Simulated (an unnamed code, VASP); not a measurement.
One calculation of Pb2SeS (an interface model) (l.n2r), two programs

```
CELL_PARAMETERS angstrom
-4.20273 0.00000 0.00000
0.00000 -4.20273 0.00000
0.00000 0.00000 23.77104
ATOMIC_POSITIONS crystal
Pb 0.00000 0.00000 0.00021
Pb 0.50000 0.50000 0.87898
Pb 0.00000 0.00000 0.75579
Pb 0.50000 0.50000 0.63448
Pb 0.00000 0.00000 0.50995
Pb 0.50000 0.50000 0.38033
Pb 0.00000 0.00000 0.25417
Pb 0.50000 0.50000 0.12466
S 0.50000 0.50000 0.00161
S 0.00000 0.00000 0.87832
S 0.50000 0.50000 0.75645
S 0.00000 0.00000 0.63306
Se 0.50000 0.50000 0.50782
Se 0.00000 0.00000 0.38149
Se 0.50000 0.50000 0.25298
Se 0.00000 0.00000 0.12678
```

Alike in both runs: functional LDA; k mesh 6 × 6 × 2; occupations gaussian, width 0.05 eV; no spin polarisation.

The unnamed code relaxed the structure, and its values are those at the end. VASP's run is a single point on that final structure, the one shown.

```csv
,VASP,unnamed code
version,VASP 6.6.1,unnamed code
potentials or method,"VASP PAW LDA potentials, release 64 (Pb_d, S, Se)","scalar-relativistic, plane waves, PAW"
plane-wave cutoff (eV),520,420
valence electrons in the cell,160,200
```

VASP gave:

- gap on the k mesh at the Fermi level (eV): 0.01
- least direct gap on the mesh (eV): 0.01
- pressure (GPa): 0.1
- rms of the force components (eV/Å): 0.004

Task: What did the unnamed code give for the same quantities?

Result: gap on the k mesh at the Fermi level (eV): 0.01; least direct gap on the mesh (eV): 0.01; pressure (GPa): 0.0; rms of the force components (eV/Å): 0.003.

The two sets of potentials don't hold the same shells in valence. The unnamed code warned: «stress_scf_threshold_loose».

Caveats: spin-orbit coupling is left out, which as a rule narrows the gap of such compounds by several tenths of an eV.

Cost of the runs:

|  | unnamed code | VASP |
| --- | --- | --- |
| wall time | 136 s | not given |
| run on | 4 threads | 1 core |
| processor | Intel Xeon at 2.7 GHz | AMD EPYC 9R45 (Zen 5) |
| launch command | `dft run input.yaml --threads 4 --pin off --max-ram 8192MiB --backend cpu --events-out ev --progress --plain --runs-dir out` | `mpirun -np 1 vasp_std > vasp.out` |

Each run was timed once on a host shared with other jobs, which can slow it. The unnamed code's time covers its whole relaxation, of 4 steps. The unnamed code was a development build.
